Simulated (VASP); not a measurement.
VASP runs on AlRu (space group Pm-3m) share one base input (PBE GGA, plane waves, VASP's PBE PAW potentials (set 64)) and change the settings named in each case.

File KPOINTS:
```
kpoints
0
gamma
 9 9 9
0 0 0
```

**INCAR**
```
! general
SYSTEM  = AlRu
PREC    = Accurate
ENCUT   = 300
LREAL   = .False.
LASPH   = .True.

! electronic loop
EDIFF   = 1E-6
NELM    = 100
ALGO    = Normal
LMAXMIX = 4

! smearing
ISMEAR  = 1
SIGMA   = 0.272

! functional
GGA     = PE

! ions
ISIF    = 2

! output
LWAVE   = .False.
LCHARG  = .False.
```

File POSCAR:
```
AlRu
1
    2.9825000000     0.0000000000     0.0000000000
    0.0000000000     2.9825000000     0.0000000000
    0.0000000000     0.0000000000     2.9825000000
Al Ru
1 1
Direct
  0.0000000000   0.0000000000   0.0000000000
  0.5000000000   0.5000000000   0.5000000000
```

POTCAR, in this order: Al Ru_pv (PBE.64 set). Program: vasp_std.

| change | E(σ→0) (eV/atom) | pressure (GPa) | −TS (eV) |
|---|---|---|---|
| base run | -7.1209 | 4.11 | -0.0029 |
| ISYM = 0 | -7.1209 | 4.11 | -0.0029 |
| KPOINTS 12×12×12 Γ-centred mesh | -7.1259 | 4.03 | 0.0015 |
| ENCUT = 525 | -7.1235 | 4.48 | -0.0030 |
| IVDW = 11 | -7.5337 | -2.52 | -0.0029 |
| EDIFF = 1E-06 | -7.1209 | 4.11 | -0.0029 |
| KPOINTS 9×9×9 Γ-centred mesh shifted by (0, 0, 0.5) | -7.1242 | 4.08 | 0.0009 |
| GGA_COMPAT = .FALSE., LNONCOLLINEAR = .TRUE., LSORBIT = .TRUE., MAGMOM = 0.0 0.0 0.0 0.0 0.0 0.0, program vasp_ncl | -7.1882 | … | -0.0017 |

Task: Fill in the missing entry.

Result: 
- GGA_COMPAT = .FALSE., LNONCOLLINEAR = .TRUE., LSORBIT = .TRUE., MAGMOM = 0.0 0.0 0.0 0.0 0.0 0.0, program vasp_ncl, pressure (GPa): 4.17

Energies of different potentials or functionals have different zeros.  The base run's pressure lies -0.37 GPa from that at 525 eV (Pulay error). Going from the 9×9×9 to the 12×12×12 mesh moves the pressure and −TS by more than spin–orbit coupling does, so those small shifts hold only at this mesh. With Methfessel–Paxton smearing, −TS is a smearing term that can take either sign, not a physical entropy.

Left out are runs that ran out of time, are held back, or changed the cell or the kind of run, fixed moments of cells without a moment, rows past the twelfth, gaps on odd meshes, pressures of charged cells and columns that move by less than the noise.

The structure comes from a computed database's AlRu entry; how it stands against other phases isn't given here. The cell was not relaxed at this level.
